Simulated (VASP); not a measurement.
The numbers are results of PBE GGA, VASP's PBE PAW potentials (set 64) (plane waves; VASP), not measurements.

A VASP calculation is set up with these files.

INCAR:
```
ISMEAR=0   # Gaussian
EDIFF=1E-6
PREC=Accurate
GGA=PE   # PBE
SIGMA=0.1   # width (eV)
SYSTEM=Cd
LASPH=.TRUE.   # aspherical one-centre terms
LCHARG=.FALSE.
LMAXMIX=4
ISIF=2   # forces and stress, cell fixed
ENCUT=300
ALGO=Normal   # blocked Davidson
LWAVE=.FALSE.
NELM=100
LREAL=.FALSE.   # projection in real space or not
```

KPOINTS:
```
kpoints
0
Gamma
13 13 6
```

File POSCAR:
```
Cd
1
    1.5019200000    -2.6014020000     0.0000000000
    1.5019200000     2.6014020000     0.0000000000
    0.0000000000     0.0000000000     5.6649600000
Cd
2
Direct
  0.3449620000   0.6675800000   0.2601330000
  0.6550380000   0.3324200000   0.7398670000
```

POTCAR, in this order: Cd (PBE.64 set). Program: vasp_std.

At this cut-off the stress carries a Pulay error, which pulls relaxed volumes low.

Problem. What does the run give for the energy per atom (σ→0), pressure, largest force, band gap (on the k-mesh)?

Solution. 
The energy per atom (σ→0) comes out as -0.742 eV/atom. The band gap (on the k-mesh) comes out as none (metal, semimetal or under 0.01 eV). The pressure is 1.85 GPa and the largest force is 0.205 eV/Å.

OSZICAR:
```
...
DAV:   5    -0.158281060150E+01   -0.48229E-05   -0.48232E-05 19752   0.582E-02    0.468E+00
DAV:   6    -0.149365292494E+01    0.89158E-01   -0.24431E-01 17000   0.610E+00    0.372E+00
DAV:   7    -0.148603442614E+01    0.76185E-02   -0.32997E-02 17848   0.185E+00    0.153E+00
DAV:   8    -0.148558226803E+01    0.45216E-03   -0.36081E-03 17408   0.828E-01    0.940E-02
DAV:   9    -0.148561582712E+01   -0.33559E-04   -0.17728E-05 21064   0.476E-02    0.354E-02
DAV:  10    -0.148564866558E+01   -0.32838E-04   -0.27201E-05 17696   0.534E-02    0.270E-03
DAV:  11    -0.148564858279E+01    0.82792E-07   -0.65096E-08 12224   0.230E-03
   1 F= -.14856486E+01 E0= -.14843138E+01  d E =-.266960E-02
```

The structure is a typed hcp Cd crystal whose atoms are displaced from their ideal sites, which lowers the symmetry from P6_3/mmc to P-1. The cell was not relaxed at this level.
